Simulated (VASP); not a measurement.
Method: PBE GGA, VASP's PBE PAW potentials (set 64) (plane waves; VASP 6.6.1).

A VASP calculation is set up with these files.

**POSCAR**
```
MnAs
1.0
  1.8600000000  -3.2216140000   0.0000000000
  1.8600000000   3.2216140000   0.0000000000
  0.0000000000   0.0000000000   5.7000000000
Mn As
2 2
Cart
  0.0000000000   0.0000000000   2.8500000000
  0.0000000000   0.0000000000   0.0000000000
  1.8600000000   1.0738734811   1.4250000000
  1.8600000000  -1.0738734811   4.2750000000
```

**INCAR**
```
LCHARG = F
LWAVE = F
ENCUT = 400
LASPH = T   # aspherical one-centre terms
SYSTEM = MnAs
MAGMOM = 2*3.6 2*0.0
PREC = Accurate
LREAL = F   # projection in real space or not
LORBIT = 10
LMAXMIX = 4   # l cut-off of mixed one-centre charges
GGA = PE   # PBE
ISIF = 2   # forces and stress, cell fixed
NELM = 100
SIGMA = 0.1   # width (eV)
ISPIN = 2   # spin-polarised
ISMEAR = -1   # Fermi-Dirac
EDIFF = 1E-6
ALGO = Normal   # blocked Davidson
```

**KPOINTS**
```
Automatic mesh
0
Gamma
9 9 5
0 0 0
```

POTCAR, in this order: Mn_pv As (PBE.64 set). Program: vasp_std.

Question: What will the output report for the number of irreducible k-points (NKPTS), number of bands (NBANDS), largest plane-wave count, number of space-group operations, FFT grid (NGX, NGY, NGZ)?

Answer: 
| Property | Result |
|---|---|
| number of irreducible k-points (NKPTS) | 36 |
| number of bands (NBANDS) | 26 |
| largest plane-wave count | 1258 |
| number of space-group operations | 24 |
| FFT grid (NGX, NGY, NGZ) | 24 × 24 × 40 |

The compound is MnAs in the NiAs type structure. The cell was not relaxed at this level. The run is one of a series of settings (ISMEAR = -1 against the base run), some of them coarse on purpose.
